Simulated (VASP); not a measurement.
Set up this calculation in VASP 6.6.1, as the native input.

- Task: single point
- Functional: r2SCAN
- Potentials or basis: VASP PAW PBE potentials, release 64 (Ba_sv, Zn, P, F)
- Cutoff: 520 eV
- k mesh: 4 × 4 × 2
- Occupations: fermi-dirac, width 0.0611 eV
- Spin: no spin polarisation
- Dipole correction: no
- Further INCAR settings: ALGO = Normal; EDIFF = 1e-07; NBANDS = 44

Crystal: BaZnPF.

```xyz
8
Lattice="4.2308 0.0489 -0.0690 0.0489 4.2810 0.0054 -0.1570 0.0122 9.6139" Properties=species:S:1:pos:R:3 pbc="T T T"
Ba    1.0572    1.1687    3.1730
Ba    3.2514    3.1981    6.4373
Zn    1.3009    3.2742    0.0467
Zn    3.2960    0.9337   -0.0294
P     3.1223    3.3795    1.4243
P     0.9679    1.3550    8.1603
F     1.0124    3.3131    5.0084
F     3.1378    0.9916    4.7484
```

The cell was built by a generator and needn't be a form met in nature.

These files were run (other wordings do the same):

POSCAR

```
BaZnPF
1.0
    4.2307775100      0.0488762500     -0.0689982500
    0.0488762500      4.2809700000      0.0053555800
   -0.1570003900      0.0121867000      9.6139213600
Ba Zn P F
2 2 2 2
Direct
    0.2590900000      0.2690940000      0.3317540000
    0.7850470000      0.7361720000      0.6748050000
    0.2989410000      0.7613850000      0.0065750000
    0.7767350000      0.2092320000      0.0024020000
    0.7346580000      0.7805990000      0.1529850000
    0.2567390000      0.3111760000      0.8504650000
    0.2497930000      0.7695800000      0.5223170000
    0.7576190000      0.2215570000      0.4992250000
```

INCAR.step1

```
PREC = Accurate
ENCUT = 520
ISMEAR = -1
SIGMA = 0.0611
LREAL = False
LASPH = True
NELM = 100
NBANDS = 44
GGA = PE
ALGO = Normal
EDIFF = 1E-4
LWAVE = True
LCHARG = False
```

INCAR.step2

```
PREC = Accurate
ENCUT = 520
EDIFF = 1E-7
ISMEAR = -1
SIGMA = 0.0611
LREAL = False
LASPH = True
NELM = 100
ALGO = Normal
ISIF = 2
LWAVE = False
LCHARG = False
METAGGA = R2SCAN
LMIXTAU = True
NBANDS = 44
ISTART = 1
```

KPOINTS

```
regular mesh
0
Gamma
  4 4 2
```

Potentials or basis: VASP PAW PBE potentials, release 64 (Ba_sv, Zn, P, F).

Run with:

```sh
$ cat potpaw_PBE.64/Ba_sv/POTCAR potpaw_PBE.64/Zn/POTCAR potpaw_PBE.64/P/POTCAR potpaw_PBE.64/F/POTCAR > POTCAR
$ cp INCAR.step1 INCAR
$ mpirun -np 1 vasp_std > vasp.out
$ cp INCAR.step2 INCAR
$ mpirun -np 1 vasp_std > vasp.out
```

It gave:

* Pressure: -2.0 GPa
* Largest force: 1.399 eV/Å
* Band gap on the k mesh: 1.02 eV, direct

Caveat: the PAW data sets were made with another functional, which shifts forces and pressure a little; spin-orbit coupling is left out, which moves the levels of the heavy elements.

Wall time 5.5 min on 1 thread of Intel(R) Xeon(R) Platinum 8559C (Emerald Rapids) (shared host), peak memory 0.37 GiB.
